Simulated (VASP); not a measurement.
All values below come from HSE06 screened hybrid, VASP's PBE PAW potentials (set 64) (plane waves; VASP).

VASP ran on this input.

INCAR:
```
SYSTEM = GaC32Si31
PREC = Normal; ENCUT = 400; LREAL = Auto
LASPH = T; ISYM = 0; NELECT = 256.0
EDIFF = 1E-5; NELM = 50; NELMIN = 4
ALGO = Normal; LMAXMIX = 4
ISMEAR = 0; SIGMA = 0.05
GGA = PE; LHFCALC = T; AEXX = 0.25
HFSCREEN = 0.2; PRECFOCK = Fast
ISIF = 0
LWAVE = F; LCHARG = F
```

KPOINTS:
```
Automatic mesh
0
Gamma
1 1 1
0 0 0
```

### POSCAR
```
GaC32Si31
1
    8.7583314356     0.0000000000     0.0000000000
    0.0000000000     8.7583314356     0.0000000000
    0.0000000000     0.0000000000     8.7583314356
Si C Ga
31 32 1
Direct
  0.5001250616   0.0000965805   0.0005101206
  0.7500830066   0.2498849177   0.0002821163
  0.7500117088   0.9999175502   0.2504422580
  0.0000904715   0.9999866533   0.0002499107
  0.2503051085   0.2500770706   0.0008830529
  0.5001744872   0.4997415319   0.0007566485
  0.7501597439   0.7498652285   0.0007175969
  0.2501049942   0.0002705647   0.2504761915
  0.5020943161   0.2493517887   0.2502893422
  0.7506099708   0.4977583885   0.2501278163
  0.5002582321   0.9998427092   0.5004415243
  0.7509024511   0.2494092251   0.4986321849
  0.7502242746   0.9999314913   0.7502835699
  0.9999235302   0.4999829524   0.0004468122
  0.2498399021   0.7500409958   0.0001470851
  0.0004292702   0.2501402701   0.2504960196
  0.2493940006   0.5021694627   0.2498279889
  0.4980594290   0.7506133806   0.2494460831
  0.9999884940   0.9999080657   0.5002477498
  0.2493613671   0.2492452815   0.5026121660
  0.7503232334   0.7503380720   0.5023700577
  0.2501409910   0.9997904179   0.7503301457
  0.4981922801   0.2490353458   0.7511509668
  0.7505705188   0.5019376895   0.7511206161
  0.9996311839   0.7500070706   0.2505756980
  0.0002961261   0.5000717674   0.5005453405
  0.2497179204   0.7507779888   0.4983449659
  0.9999734259   0.2500887083   0.7504840704
  0.2496432451   0.4978903560   0.7513447878
  0.5020334143   0.7505948682   0.7514696760
  0.0003953029   0.7497937202   0.7500085673
  0.6251677010   0.1238244697   0.1243693866
  0.8763002362   0.3747717455   0.1242645320
  0.8764267914   0.1238643991   0.3752398421
  0.1251778378   0.1250860552   0.1255068463
  0.3750166279   0.3748340712   0.1261155511
  0.6254039757   0.6248756607   0.1257493234
  0.8750040643   0.8750227882   0.1255127529
  0.3749297837   0.1251290031   0.3756259621
  0.6336131668   0.3663559024   0.3673434461
  0.8747211734   0.6249411031   0.3755018870
  0.6254837501   0.1250221789   0.6256050486
  0.8750196995   0.3750436672   0.6257388602
  0.8750468036   0.1249933349   0.8752443212
  0.1234732315   0.6252444636   0.1242028559
  0.3747499435   0.8763648577   0.1239824768
  0.1254787771   0.3749952429   0.3754277500
  0.3664810289   0.6337309338   0.3666225840
  0.6251490355   0.8745670749   0.3750728845
  0.1236050119   0.1235694689   0.6256168392
  0.3662992255   0.3660034698   0.6344303959
  0.6333814410   0.6335340572   0.6342764720
  0.8763221195   0.8759277392   0.6252734849
  0.3749122977   0.1236839773   0.8768172534
  0.6252130858   0.3746713195   0.8752980564
  0.8764232360   0.6251454339   0.8765136449
  0.1238155237   0.8762405895   0.3752311422
  0.1257926595   0.6250603999   0.6255052459
  0.3751421503   0.8747215006   0.6257125475
  0.1239241219   0.3748851559   0.8770134899
  0.3749711331   0.6249722128   0.8756394420
  0.6254245819   0.8762466640   0.8769417645
  0.1250102778   0.8748459860   0.8750523873
  0.4995480442   0.4999519599   0.5006803936
```

POTCAR, in this order: Si C Ga (PBE.64 set). Program: vasp_gam. Read from the step before: WAVECAR.

Output

**OSZICAR**
```
       N       E                     dE             d eps       ncg     rms          rms(c)
DAV:   1    -0.542538781944E+03   -0.54254E+03   -0.10147E+01   322   0.800E+00    0.148E+01
DAV:   2    -0.542606344220E+03   -0.67562E-01   -0.27204E-01   355   0.117E+00    0.108E+01
DAV:   3    -0.542589350724E+03    0.16993E-01   -0.10393E-02   364   0.251E-01    0.633E+00
DAV:   4    -0.542583261157E+03    0.60896E-02   -0.34756E-03   364   0.130E-01    0.364E+00
DAV:   5    -0.542581345611E+03    0.19155E-02   -0.97728E-04   380   0.671E-02    0.208E+00
DAV:   6    -0.542580711827E+03    0.63378E-03   -0.24729E-04   371   0.365E-02    0.118E+00
DAV:   7    -0.542580503292E+03    0.20854E-03   -0.81907E-05   363   0.225E-02    0.673E-01
DAV:   8    -0.542580437641E+03    0.65651E-04   -0.21921E-05   227   0.127E-02    0.389E-01
DAV:   9    -0.542580418814E+03    0.18827E-04   -0.10321E-05   204   0.937E-03    0.220E-01
DAV:  10    -0.542580414296E+03    0.45184E-05   -0.28606E-06   195   0.498E-03
   1 F= -.54258041E+03 E0= -.54258041E+03  d E =-.275836E-13
```

OUTCAR:
```
------------------------ aborting loop because EDIFF is reached ----------------------------------------
  volume of cell :      671.84
      direct lattice vectors                 reciprocal lattice vectors
     8.758331436  0.000000000  0.000000000     0.114176999  0.000000000  0.000000000
     0.000000000  8.758331436  0.000000000     0.000000000  0.114176999  0.000000000
     0.000000000  0.000000000  8.758331436     0.000000000  0.000000000  0.114176999
 POSITION                                       TOTAL-FORCE (eV/Angst)
 -----------------------------------------------------------------------------------
      4.38026      0.00085      0.00447        -0.003832     -0.016254     -0.004510
      6.56948      2.18857      0.00247        -0.001842      0.010333     -0.006466
      6.56885      8.75761      2.19346         0.009075     -0.019668      0.002748
      0.00079      8.75821      0.00219         0.003460     -0.002011      0.014409
      2.19226      2.19026      0.00773        -0.019221     -0.004039     -0.010488
      4.38069      4.37690      0.00663        -0.003524      0.013563     -0.021837
      6.57015      6.56757      0.00628         0.004842     -0.000833     -0.007765
      2.19050      0.00237      2.19375        -0.002264     -0.009516     -0.000142
      4.39751      2.18391      2.19212         0.009467      0.019079      0.003855
      6.57409      4.35953      2.19070        -0.003349     -0.001985      0.006831
      4.38143      8.75695      4.38303        -0.009526      0.002175      0.004152
      6.57665      2.18441      4.36719        -0.019339      0.013563     -0.008445
      6.57071      8.75773      6.57123        -0.003840      0.009206      0.010900
      8.75766      4.37902      0.00391         0.009140      0.006067      0.000946
      2.18818      6.56911      0.00129         0.010995     -0.017890      0.009023
      0.00376      2.19081      2.19393        -0.005187     -0.006041     -0.003116
      2.18428      4.39817      2.18808         0.007269      0.006204      0.013090
      4.36217      6.57412      2.18473        -0.012710     -0.021444      0.036951
      8.75823      8.75753      4.38134         0.003732     -0.000533      0.015313
      2.18399      2.18297      4.40204         0.017210      0.020113      0.013132
      6.57158      6.57171      4.39992         0.011746     -0.008338      0.021502
      2.19082      8.75650      6.57164        -0.010171     -0.006166      0.004220
      4.36333      2.18113      6.57883        -0.012091      0.036111     -0.016110
      6.57375      4.39614      6.57856        -0.002683      0.016356     -0.016775
      8.75510      6.56881      2.19463         0.011459     -0.011475     -0.005384
      0.00259      4.37979      4.38394        -0.012229     -0.005557     -0.005014
      2.18711      6.57556      4.36467        -0.003826     -0.032938     -0.005201
      8.75810      2.19036      6.57299        -0.005623     -0.002058      0.004301
      2.18646      4.36069      6.58053         0.000619     -0.007292     -0.020145
      4.39698      6.57396      6.58162         0.017983     -0.022324     -0.032681
      0.00346      6.56694      6.56882        -0.008060      0.003151      0.023405
      5.47543      1.08450      1.08927        -0.008739     -0.001855     -0.004322
      7.67493      3.28238      1.08835        -0.004292      0.005759      0.002107
      7.67604      1.08485      3.28647        -0.008698     -0.007290      0.009710
      1.09635      1.09555      1.09923        -0.002196     -0.011106     -0.002685
      3.28452      3.28292      1.10456         0.004638      0.001683     -0.021216
      5.47750      5.47287      1.10135        -0.011668      0.011828     -0.001451
      7.66358      7.66374      1.09928         0.005598      0.007053      0.002292
      3.28376      1.09592      3.28986         0.004510     -0.005971     -0.010779
      5.54939      3.20867      3.21732        -0.082445      0.080599      0.059065
      7.66110      5.47344      3.28877         0.006190      0.010430     -0.002227
      5.47819      1.09499      5.47926        -0.014503      0.000045     -0.004178
      7.66371      3.28476      5.48043        -0.004040     -0.014336     -0.003635
      7.66395      1.09473      7.66568         0.004421     -0.005301      0.021293
      1.08142      5.47610      1.08781         0.023473     -0.010793      0.005240
      3.28218      7.67549      1.08588         0.022338     -0.009131      0.014042
      1.09898      3.28433      3.28812        -0.010940     -0.017340     -0.001718
      3.20976      5.55043      3.21100         0.087309     -0.078802      0.090140
      5.47526      7.65975      3.28501         0.002132      0.020253      0.015831
      1.08257      1.08226      5.47936         0.016768      0.013983     -0.011022
      3.20817      3.20558      5.55655         0.100923      0.101088     -0.107983
      5.54736      5.54870      5.55520        -0.081537     -0.082702     -0.094381
      7.67512      7.67167      5.47635        -0.011183      0.014278      0.001165
      3.28361      1.08327      7.67946         0.013146      0.000326     -0.008572
      5.47582      3.28150      7.66615        -0.002365      0.000086      0.004371
      7.67601      5.47523      7.67680        -0.014302     -0.008730      0.010419
      1.08442      7.67441      3.28640         0.003451      0.004970      0.013397
      1.10173      5.47449      5.47838        -0.017068     -0.000890      0.003187
      3.28562      7.66110      5.48020        -0.000870      0.009386     -0.001894
      1.08537      3.28337      7.68117        -0.004164     -0.008464     -0.016226
      3.28412      5.47371      7.66914         0.005287      0.008278     -0.006868
      5.47768      7.67446      7.68055        -0.023952      0.000074     -0.011451
      1.09488      7.66219      7.66400         0.005387      0.018835      0.025223
      4.37521      4.37874      4.38512         0.019713     -0.005799      0.012428
 -----------------------------------------------------------------------------------
    total drift:                                0.013917     -0.017701      0.072601
  FREE ENERGIE OF THE ION-ELECTRON SYSTEM (eV)
  ---------------------------------------------------
  free  energy   TOTEN  =      -542.5804142956 eV

  energy  without entropy=     -542.5804142956  energy(sigma->0) =     -542.58041430

  exchange ACFDT corr.  =         0.00000000  see jH, gK, PRB 81, 115126
```
(Selected blocks of OUTCAR.)

The cell is charged, with a uniform compensating background. The supercell is sampled at Γ alone, which is coarse: total energies, pressure and levels can be off, energies of defects by several tenths of an eV.

The cell is a supercell with a defect, built from SiC (zinc blende): Ga_Si, charge -1. The cell's shape comes from a PBE relaxation. The run is not spin-polarised, so no state with unpaired spins was tried.
